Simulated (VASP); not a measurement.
TiPbO3 (space group P4mm): the measured cell of entry 2107521 of the Crystallography Open Database is

```yaml
crystal:
  lattice:
    - [3.89920, 0.00000, 0.00000]
    - [0.00000, 3.89920, 0.00000]
    - [0.00000, 0.00000, 4.14990]
  atoms:
    - { symbol: Pb, position: [0.00000, 0.00000, 0.00000] }
    - { symbol: Ti, position: [0.50000, 0.50000, 0.53820] }
    - { symbol: O, position: [0.50000, 0.50000, 0.11300] }
    - { symbol: O, position: [0.50000, 0.00000, 0.61500] }
    - { symbol: O, position: [0.00000, 0.50000, 0.61500] }
```

Calculation: PBEsol GGA, VASP's PBE PAW potentials (set 64) (plane waves; VASP). Run with 520 eV cut-off, 7×7×6 Γ-centred mesh, tetrahedra with Blöchl corrections, potentials Pb_d Ti_sv O.

The calculation is for a static lattice at zero pressure; the measurement, at 298 K, holds thermal and zero-point expansion. The entry's conditions were not checked, so it may have been measured under pressure.

Question: How far does the relaxed conventional cell lie from the measured one?

Answer: 
```
             measured  computed  difference
-----------  --------  --------  ----------
a (Å)           3.899     3.881      -0.5 %
c (Å)           4.150     4.160      +0.2 %
V (Å³/atom)     12.62     12.53      -0.7 %
```

The structure comes from a measured TiPbO3 entry (P4mm) of the Crystallography Open Database, whose conditions weren't checked. It was relaxed first. Symmetry was kept, so distortions that lower it aren't found.
